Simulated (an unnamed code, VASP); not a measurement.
**Two plane-wave programs on GaW3**

File POSCAR:

```
GaW3
1.0
    4.0609576300      0.0000000000      0.0000000000
    0.0000000000      4.0609576300      0.0000000000
    0.0000000000      0.0000000000      4.1136617000
Ga W
1 3
Direct
    0.0000000000      0.0000000000      0.0000000000
    0.0000000000      0.5000000000      0.5000000000
    0.5000000000      0.0000000000      0.5000000000
    0.5000000000      0.5000000000      0.0000000000
```

The input INCAR.step1:

```
ALGO     = Normal         # electronic algorithm
EDIFF    = 1E-4           # SCF threshold, eV
ENCUT    = 520            # plane-wave cutoff, eV
GGA      = PE             # functional
ISMEAR   = 1              # smearing method
LASPH    = True           # aspherical terms in the spheres
LCHARG   = False          # write CHGCAR
LREAL    = False          # projectors in reciprocal space
LWAVE    = True           # write WAVECAR
NBANDS   = 36             # bands
NELM     = 100            # most SCF steps
PREC     = Accurate       # precision mode
SIGMA    = 0.0566         # smearing width, eV
```

INCAR.step2

```
ALGO     = Normal         # electronic algorithm
EDIFF    = 1E-6           # SCF threshold, eV
ENCUT    = 520            # plane-wave cutoff, eV
ISIF     = 2              # what is computed and relaxed
ISMEAR   = 1              # smearing method
ISTART   = 1            
LASPH    = True           # aspherical terms in the spheres
LCHARG   = False          # write CHGCAR
LMIXTAU  = True         
LREAL    = False          # projectors in reciprocal space
LWAVE    = False          # write WAVECAR
METAGGA  = R2SCAN         # meta-GGA
NBANDS   = 36             # bands
NELM     = 100            # most SCF steps
PREC     = Accurate       # precision mode
SIGMA    = 0.0566         # smearing width, eV
```

The input KPOINTS:

```
k-points
0
Gamma
  6 6 6
```

Input for the unnamed code:

```yaml
crystal:
  lattice:
    - [4.06095763, 0.0, 0.0]
    - [0.0, 4.06095763, 0.0]
    - [0.0, 0.0, 4.1136617]
  atoms:
    - { symbol: Ga, position: [0.0, 0.0, 0.0] }
    - { symbol: W, position: [0.0, 0.5, 0.5] }
    - { symbol: W, position: [0.5, 0.0, 0.5] }
    - { symbol: W, position: [0.5, 0.5, 0.0] }
  symmetry: { tolerance: 0.0003 }
kpoints:
  mp_grid: { grid: [6, 6, 6], shift: [0, 0, 0] }
  band_path:
    path:
      - [0.0, 0.0, 0.0]
      - [0.0, 0.5, 0.0]
      - [0.5, 0.5, 0.0]
      - [0.0, 0.0, 0.0]
      - [0.0, 0.0, 0.5]
      - [0.0, 0.5, 0.5]
      - [0.5, 0.5, 0.5]
      - [0.0, 0.0, 0.5]
      - [0.0, 0.5, 0.0]
      - [0.0, 0.5, 0.5]
      - [0.5, 0.5, 0.0]
    npoints: 6
magnetization:
  spin_polarized: false
scf:
  occupations: { method: methfessel_paxton, width: 0.0566 }
  lower_state_search: "off"
  max_iter: 200
hamiltonian:
  pseudopotentials: { kind: paw }
  xc: r2scan
basis:
  ecutwfc: 500
  fft_grid_basis: typed
output:
  forces: true
  stress: true
  eigenvalues: true
  bader: true
  populations: true
  elf: true
  write_potential: true
  volumetric_format: npy
  dos:
    e_range: [-12, 8]
    de: 0.05
    projected: { site_lists: { Ga: [Ga], W: [W] } }
checkpoint:
  read: saved_state
```

The cell was built by a generator and needn't be a form met in nature.

Alike in both runs: task single point; functional r2SCAN; k mesh 6 × 6 × 6; occupations methfessel-paxton of order 1, width 0.0566 eV; no spin polarisation.

|  | VASP | unnamed code |
| --- | --- | --- |
| version | VASP 6.6.1 | unnamed code |
| potentials or method | VASP PAW PBE potentials, release 64 (Ga_d, W_sv) | PAW plane waves |
| plane-wave cutoff (eV) | 520 | 500 |
| valence electrons in the cell | 55 | 55 |

The unnamed code gave:

| Item | Value |
| --- | --- |
| pressure (GPa) | -19.9 |
| largest component of the traceless stress (GPa) | 0.55 |

Which values does VASP return?

Pressure (GPa): -19.3; largest component of the traceless stress (GPa): 0.54.

The functional is the same, so the differences come from potentials, cutoffs and numerics.

Caveats: so large a pressure means that the cell lies far from this level's equilibrium, or that cutoff or potentials fall short (VASP); the potentials were made for another functional, which shifts forces and pressure (VASP). Spin-orbit coupling is left out, which matters for the levels of W.
